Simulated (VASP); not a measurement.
Output of a VASP run:

File OSZICAR:
```
       N       E                     dE             d eps       ncg     rms          rms(c)
DAV:   1     0.116206358169E+03    0.11621E+03   -0.85222E+03  1230   0.122E+03
DAV:   2     0.830052477432E+00   -0.11538E+03   -0.10865E+03  1362   0.280E+02
DAV:   3    -0.448049120738E+01   -0.53105E+01   -0.52638E+01  1477   0.610E+01
DAV:   4    -0.451188785518E+01   -0.31397E-01   -0.31379E-01  1307   0.484E+00
DAV:   5    -0.451207113734E+01   -0.18328E-03   -0.18328E-03  1462   0.354E-01    0.641E+00
DAV:   6    -0.415927306711E+01    0.35280E+00   -0.79891E-01  1740   0.138E+01    0.513E+00
DAV:   7    -0.415267397321E+01    0.65991E-02   -0.13681E-01  1292   0.304E+00    0.260E+00
DAV:   8    -0.415160698383E+01    0.10670E-02   -0.15472E-02  1302   0.178E+00    0.209E-01
DAV:   9    -0.415130891478E+01    0.29807E-03   -0.25060E-03  1437   0.775E-01    0.668E-02
DAV:  10    -0.415132185000E+01   -0.12935E-04   -0.21249E-04  1287   0.189E-01    0.363E-02
DAV:  11    -0.415133193796E+01   -0.10088E-04   -0.27715E-05  1327   0.549E-02    0.131E-02
DAV:  12    -0.415133519976E+01   -0.32618E-05   -0.61927E-06  1257   0.199E-02    0.621E-03
DAV:  13    -0.415133550509E+01   -0.30532E-06   -0.31334E-07  1387   0.520E-03    0.164E-03
DAV:  14    -0.415133543866E+01    0.66428E-07   -0.14839E-07  1180   0.305E-03
   1 F= -.41513354E+01 E0= -.41513983E+01  d E =0.188590E-03
```

**OUTCAR**
```
------------------------ aborting loop because EDIFF is reached ----------------------------------------
  FORCE on cell =-STRESS in cart. coord.  units (eV):
  Direction    XX          YY          ZZ          XY          YZ          ZX
  --------------------------------------------------------------------------------------
  Total       -0.0026537     -0.0026537     -0.0026537      0.0000000      0.0000000      0.0000000
  in kB       -0.0689465     -0.0689465     -0.0689465      0.0000000      0.0000000      0.0000000
  external PRESSURE =      -0.0689465 kB  Pullay stress =       0.0000000 kB
  volume of cell :       61.67
      direct lattice vectors                 reciprocal lattice vectors
     0.000000000  3.135750045  3.135750045    -0.159451485  0.159451485  0.159451485
     3.135750045  0.000000000  3.135750045     0.159451485 -0.159451485  0.159451485
     3.135750045  3.135750045  0.000000000     0.159451485  0.159451485 -0.159451485
  FREE ENERGIE OF THE ION-ELECTRON SYSTEM (eV)
  ---------------------------------------------------
  free  energy   TOTEN  =        -4.1513354387 eV

  energy  without entropy=       -4.1515240286  energy(sigma->0) =       -4.15139830
```
(Selected blocks of OUTCAR.)

POSCAR:
```
HgSe
1
    0.0000000000     3.1357500451     3.1357500451
    3.1357500451     0.0000000000     3.1357500451
    3.1357500451     3.1357500451     0.0000000000
Hg Se
1 1
Direct
  0.0000000000   0.0000000000   0.0000000000
  0.2500000000   0.2500000000   0.2500000000
```

### Question
Reconstruct the remaining input files.

### Answer
This is not unique; one that fits is the input of the run itself, PW91 GGA, plane waves, VASP's PBE PAW potentials (set 64).

**INCAR**
```
SYSTEM = HgSe
PREC = Accurate; ENCUT = 520; LREAL = .False.
LASPH = .True.
EDIFF = 1E-7; NELM = 100; ALGO = Normal
LMAXMIX = 6
ISMEAR = 1; SIGMA = 0.1
GGA = 91
ISIF = 2
LWAVE = .False.; LCHARG = .False.
```

### KPOINTS
```
Automatic mesh
0
Gamma
10 10 10
0 0 0
```

POTCAR, in this order: Hg Se (PBE.64 set). Program: vasp_std.

The compound is HgSe in the zinc blende structure. It was relaxed first, which changed the volume by +10 %.
